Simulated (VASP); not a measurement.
# Y2H2C (P1) in VASP: single point with r2SCAN

Aim: the single point of Y2H2C with r2SCAN.

Program: VASP 6.6.1. These are calculated values, not measurements. Logs are shortened: lines on timing, memory, paths and dates and some standing lists are left out, and cuts for length are marked.

### Step 1. The cell of the first run

The typed cell holds 10 atoms: a = 6.250 Å, b = 3.640 Å, c = 6.990 Å, α = 74.63°, β = 63.52°, γ = 89.53°.

### Step 2. Single point, r2SCAN

Input file POSCAR:

```
Y2H2C
1.0
    5.3994960000      3.1474000000     -0.0123300000
   -1.8068320000      3.1595230000      0.0023050000
    1.7843270000      3.1508970000      5.9793480000
H Y C
4 4 2
Direct
    0.3442770000      0.6874850000      0.5622120000
    0.8497890000      0.2023560000      0.6386020000
    0.1467360000      0.9129090000      0.3468550000
    0.6874100000      0.3363650000      0.3663880000
    0.0729120000      0.3474030000      0.2459340000
    0.5759490000      0.9050230000      0.1737020000
    0.4612590000      0.0371920000      0.8133540000
    0.9127490000      0.5613690000      0.8019930000
    0.9974330000      0.9077180000      0.0294760000
    0.4891900000      0.5920720000      0.9958350000
```

Input file INCAR.step1:

```
ALGO = Normal
EDIFF = 1E-4
ENCUT = 520
GGA = PE
ISMEAR = -1
LASPH = T
LCHARG = F
LREAL = F
LWAVE = T
NBANDS = 39
NELM = 60
PREC = Accurate
SIGMA = 0.029
```

Input file INCAR.step2:

```
ALGO = Normal
EDIFF = 1E-6
ENCUT = 520
ISIF = 2
ISMEAR = -1
ISTART = 1
LASPH = T
LCHARG = T
LELF = T
LMIXTAU = T
LREAL = F
LVHAR = T
LWAVE = F
METAGGA = R2SCAN
NBANDS = 39
NELM = 60
PREC = Accurate
SIGMA = 0.029
```

Input file KPOINTS:

```
Automatic mesh
0
Gamma
  3 5 3
  0.5 0.5 0.5
```

Potentials or basis: VASP PAW PBE potentials, release 64 (H, Y_sv, C).

On the command line:

```sh
> cat potpaw_PBE.64/H/POTCAR potpaw_PBE.64/Y_sv/POTCAR potpaw_PBE.64/C/POTCAR > POTCAR
> cp INCAR.step1 INCAR
> mpirun -np 1 vasp_std > vasp.out
> cp INCAR.step2 INCAR
> mpirun -np 1 vasp_std > vasp.out
```

OUTCAR:

```text
EDIFF = 1E-6
   ENCUT = 520
   ISIF = 2
   ISMEAR = -1
   ISTART = 1
   LASPH = T
   LREAL = F
   METAGGA = R2SCAN
   NELM = 60
   PREC = Accurate

 ion  position               nearest neighbor table
   1  0.344  0.687  0.562-   6 2.34   8 2.42
   2  0.850  0.202  0.639-   8 2.09   7 2.18   5 2.36   8 2.42
   3  0.147  0.913  0.347-   5 1.70   6 2.40   5 2.45
   4  0.687  0.336  0.366-   5 2.17   6 2.43   6 2.60
   5  0.073  0.347  0.246-   3 1.70   4 2.17   2 2.36   9 2.38  10 2.40   3 2.45   9 2.65   7 3.30
                             7 3.40   6 3.42   6 3.52   8 3.57   6 3.80   6 3.84   8 3.85   8 3.87
   6  0.576  0.905  0.174-  10 2.12   1 2.34   9 2.36   3 2.40   4 2.43   4 2.60  10 2.65   7 2.84
                             8 2.97   8 3.09   5 3.42   5 3.52   5 3.80   5 3.84
   7  0.461  0.037  0.813-  10 1.84   2 2.18   9 2.58  10 2.70   6 2.84   8 3.28   5 3.30   8 3.38
                             5 3.40   8 3.90   8 3.93   5 3.97
   8  0.913  0.561  0.802-   2 2.09  10 2.39   2 2.42   1 2.42   9 2.49   9 2.68   6 2.97   6 3.09
                             7 3.28   7 3.38   5 3.57   5 3.85   5 3.87   7 3.90   7 3.93
   9  0.997  0.908  0.029-   6 2.36   5 2.38   8 2.49   7 2.58   5 2.65   8 2.68
  10  0.489  0.592  0.996-   7 1.84   6 2.12   8 2.39   5 2.40   6 2.65   7 2.70

  LATTYP: Found a triclinic cell.
 ALAT       =     3.6396748174
 B/A-ratio  =     2.3889347469
 C/A-ratio  =     1.9799442036
 COS(alpha) =     0.0052063058
 COS(beta)  =     0.4978866647
 COS(gamma) =     0.6317347596

  Lattice vectors:

 A1 = (   1.8068320000,  -3.1595230000,  -0.0023050000)
 A2 = (   0.0225050000,  -6.3104200000,  -5.9816530000)
 A3 = (   7.2063280000,  -0.0121230000,  -0.0146350000)

Analysis of symmetry for initial positions (statically):
=====================================================================
 Subroutine PRICEL returns:
 Original cell was already a primitive cell.

 Routine SETGRP: Setting up the symmetry group for a
 triclinic supercell.

 Subroutine GETGRP returns: Found  1 space group operations
 (whereof  1 operations were pure point group operations)
 out of a pool of  2 trial point group operations.

The static configuration has the point symmetry C_1 .

Analysis of symmetry for dynamics (positions and initial velocities):
=====================================================================
 Subroutine PRICEL returns:
 Original cell was already a primitive cell.

 Routine SETGRP: Setting up the symmetry group for a
 triclinic supercell.

 Subroutine GETGRP returns: Found  1 space group operations
 (whereof  1 operations were pure point group operations)
 out of a pool of  2 trial point group operations.

The dynamic configuration has the point symmetry C_1 .

 Subroutine INISYM returns: Found  1 space group operations
 (whereof  1 operations are pure point group operations),
 and found     1 'primitive' translations

----------------------------------------------------------------------------------------

                                     Primitive cell

  volume of cell :     136.1236

  direct lattice vectors                    reciprocal lattice vectors
     5.399496000  3.147400000 -0.012330000     0.138731449  0.079396886 -0.083238788
    -1.806832000  3.159523000  0.002305000    -0.138537697  0.237339196 -0.083727324
     1.784327000  3.150897000  5.979348000     0.000339483  0.000072231  0.167102945

  length of vectors
     6.249866866  3.639674817  6.990320254     0.180219245  0.287285315  0.167103305

  position of ions in fractional coordinates (direct lattice)
     0.344277000  0.687485000  0.562212000
     0.849789000  0.202356000  0.638602000
     0.146736000  0.912909000  0.346855000
     0.687410000  0.336365000  0.366388000
     0.072912000  0.347403000  0.245934000
     0.575949000  0.905023000  0.173702000
     0.461259000  0.037192000  0.813354000
     0.912749000  0.561369000  0.801993000
     0.997433000  0.907718000  0.029476000
     0.489190000  0.592072000  0.995835000

  ion indices of the primitive-cell ions
   primitive index   ion index
                 1           1
                 2           2
                 3           3
                 4           4
                 5           5
                 6           6
                 7           7
                 8           8
                 9           9
                10          10

----------------------------------------------------------------------------------------

 KPOINTS: Automatic mesh

Automatic generation of k-mesh.
 Grid dimensions read from file:
 generate k-points for:    3    5    3

 Generating k-lattice:

  Cartesian coordinates                     Fractional coordinates (reciprocal lattice)
     0.046243816  0.026465629 -0.027746263     0.333333333  0.000000000  0.000000000
    -0.027707539  0.047467839 -0.016745465     0.000000000  0.200000000  0.000000000
     0.000113161  0.000024077  0.055700982    -0.000000000  0.000000000  0.333333333

  Length of vectors
     0.060073082  0.057457063  0.055701102

  Shift w.r.t. Gamma in fractional coordinates (k-lattice)
     0.500000000  0.500000000  0.500000000

 Subroutine IBZKPT returns following result:
 ===========================================

 Found     23 irreducible k-points:

 Following reciprocal coordinates:
            Coordinates               Weight
  0.166667  0.100000  0.166667      2.000000
  0.500000  0.100000  0.166667      2.000000
 -0.166667  0.100000  0.166667      2.000000
  0.166667  0.300000  0.166667      2.000000
  0.500000  0.300000  0.166667      2.000000
 -0.166667  0.300000  0.166667      2.000000
[... 15 lines left out ...]
  0.166667  0.500000  0.500000      2.000000
  0.500000  0.500000  0.500000      1.000000
   k-points           NKPTS =     23   k-points in BZ     NKDIM =     23   number of bands    NBANDS=     39
   number of dos      NEDOS =    301   number of ions     NIONS =     10
   total plane-waves  NPLWV =  72576
   dimension x,y,z NGX =    48 NGY =   28 NGZ =   54
   dimension x,y,z NGXF=    96 NGYF=   56 NGZF=  108
   ions per type =               4   4   2
   NGX,Y,Z   is equivalent  to a cutoff of  12.77, 12.79, 12.84 a.u.
   NGXF,Y,Z  is equivalent  to a cutoff of  25.54, 25.58, 25.68 a.u.
 SYSTEM =  unknown system
   PREC   = accura    normal or accurate (medium, high low for compatibility)
   ISTART =      1    job   : 0-new  1-cont  2-samecut
   ICHARG =      0    charge: 1-file 2-atom 10-const
   ISPIN  =      1    spin polarized calculation?
   LNONCOLLINEAR =      F non collinear calculations
   LSORBIT =      F    spin-orbit coupling
   LASPH  =      T    aspherical Exc in radial PAW
   ENCUT  =  520.0 eV  38.22 Ry    6.18 a.u.  11.62  6.77 13.00*2*pi/ulx,y,z
   NELM   =     60;   NELMIN=  2; NELMDL=  0     # of ELM steps
   EDIFF  = 0.1E-05   stopping-criterion for ELM
   LREAL  =      F    real-space projection
   EDIFFG = 0.1E-04   stopping-criterion for IOM
   NSW    =      0    number of steps for IOM
   IBRION =     -1    ionic relax: 0-MD 1-quasi-New 2-CG
   NFREE  =      0    steps in history (QN), initial steepest desc. (CG)
   ISIF   =      2    stress and relaxation
   ISYM   =      2    0-nonsym 1-usesym 2-fastsym
   POTIM  = 0.5000    time-step for ionic-motion
   TEBEG  =    0.0;   TEEND  =   0.0 temperature during run
   PSTRESS=    0.0 pullay stress
   NELECT =      56.0000    total number of electrons
   NUPDOWN=      -1.0000    fix difference up-down
   EMIN   =  10.00;   EMAX   =-10.00  energy-range for DOS
   EFERMI =   0.00;   METHOD = LEGACY
   ISMEAR =    -1;   SIGMA  =   0.03  broadening in eV -4-tet -1-fermi 0-gaus
   EFERMI_NEDOS =   21; number of points for ismear=-14 and -15
   IALGO  =     38    algorithm
   IMIX   =      4    mixing-type and parameters
     AMIX     =   0.40;   BMIX     =  1.00
     AMIX_MAG =   1.60;   BMIX_MAG =  1.00
  volume/ion in A,a.u.               =      13.61        91.86
  Fermi-wavevector in a.u.,A,eV,Ry     =   1.217567  2.300869 20.170236  1.482470
  Thomas-Fermi vector in A             =   2.352883
   LORBIT       =      0    0 simple, 1 ext, 2 COOP (PROOUT), +10 PAW based schemes
   METAGGA = R2SCAN    functional components
   LHFCALC =     F    Hartree Fock is set to
   AEXX    =    0.0000 exact exchange contribution
   IVDW    =     0    specifies the selected vdW correction
   LEPSILON=     F    determine dielectric tensor
   LRPA    =     F    only Hartree local field effects (RPA)
 non-spin polarized calculation
  energy-cutoff  :      520.00
  volume of cell :      136.12
 maximum number of plane-waves:      3688
 NGX is ok and might be reduce to    48
   NGX = 23   NGY = 13   NGZ = 25

 number of electron      56.0000001 magnetization

 Free energy of the ion-electron system (eV)
  ---------------------------------------------------
  ext. energy  EPLUGINS =         0.00000000
  ---------------------------------------------------
  free energy    TOTEN  =      -115.44750685 eV

  energy without entropy =     -115.44426319  energy(sigma->0) =     -115.44588502

 E-fermi :   3.4015     XC(G=0): -10.6454

 val. band max:        3.3853352904   @ k =   0.5000   0.5000   0.5000
 cond. band min:       3.5496457715   @ k =   0.1667   0.1000   0.1667
 fundamental gap:      0.1643104811
 Fermi energy:         3.4015470622

 k-point     1 :       0.1667    0.1000    0.1667
  band No.  band energies     occupation
      1     -40.2377      2.00000
      2     -39.7148      2.00000
      3     -39.4289      2.00000
      4     -39.3626      2.00000
      5     -20.3477      2.00000
      6     -19.9469      2.00000
[... 31 lines left out ...]
     38       8.5667      0.00000
     39       8.7445      0.00000
[... 922 lines left out ...]
     38       9.0102      0.00000
     39       9.2298      0.00000

------------------------ aborting loop because EDIFF is reached ----------------------------------------

  FORCE on cell =-STRESS in cart. coord.  units (eV):
  Direction    XX          YY          ZZ          XY          YZ          ZX
  --------------------------------------------------------------------------------------
  -------------------------------------------------------------------------------------
  Total       18.9950518     11.7133378     16.9896725     -6.1600833     -3.9275686      8.5683631
  in kB      223.5721126    137.8662038    199.9687607    -72.5042945    -46.2275549    100.8497925
  external PRESSURE =     187.1356924 kB  Pullay stress =       0.0000000 kB

 VOLUME and BASIS-vectors are now :
 -----------------------------------------------------------------------------
  energy-cutoff  :      520.00
  volume of cell :      136.12
      direct lattice vectors                 reciprocal lattice vectors
     5.399496000  3.147400000 -0.012330000     0.138731449  0.079396886 -0.083238788
    -1.806832000  3.159523000  0.002305000    -0.138537697  0.237339196 -0.083727324
     1.784327000  3.150897000  5.979348000     0.000339483  0.000072231  0.167102945

 POSITION                                       TOTAL-FORCE (eV/Angst)
 -----------------------------------------------------------------------------------
      1.61992      5.02717      3.35900         0.046789      0.126000      0.433364
      5.36228      5.32614      3.80841         0.479417     -0.399743     -0.381908
     -0.23827      4.43910      2.07426         3.664510     -2.565758      1.653152
      3.75767      4.38076      2.18306        -0.285549     -0.497120      0.367766
      0.20482      2.10202      1.47043        -5.135035      1.552667     -0.714267
      1.78455      5.21950      1.03361         1.867835      2.764678      7.116075
      3.87466      4.13207      4.85773        -9.858711      1.623002     -8.622833
      5.34510      7.17344      4.78544         2.823964      2.752213     -2.028075
      3.79814      6.10015      0.16604        -0.940778      0.624620     -1.534931
      3.34850      6.54812      5.94978         7.337557     -5.980558      3.711656
 -----------------------------------------------------------------------------------
    total drift:                                0.000716      0.000053      0.000070

  FREE ENERGIE OF THE ION-ELECTRON SYSTEM (eV)
  ---------------------------------------------------
  free  energy   TOTEN  =      -115.4475068489 eV

  energy  without entropy=     -115.4442631886  energy(sigma->0) =     -115.44588502
```

Run time: 8.2 min. Hardware: 1 thread of AMD EPYC 7R13 (Zen 3), shared host; peak memory 0.32 GiB.

Results:

| Item | Value |
| --- | --- |
| Free energy | -115.4475 eV |
| Pressure | 18.7 GPa |
| Largest force | 13.198 eV/Å |
| Band gap on the k mesh | zero (band 28 reaches 3.55 eV, above the bottom of band 29 at 3.37 eV) |

Forces in eV/Å, atoms in the order of the input:
```
H    0.047  0.126  0.433
H    0.479 -0.400 -0.382
H    3.665 -2.566  1.653
H   -0.286 -0.497  0.368
Y   -5.135  1.553 -0.714
Y    1.868  2.765  7.116
Y   -9.859  1.623 -8.623
Y    2.824  2.752 -2.028
C   -0.941  0.625 -1.535
C    7.338 -5.981  3.712
```

Caveat: the k points lie up to 0.38 Å⁻¹ apart; the PAW data sets were made with another functional, which shifts forces and pressure a little.
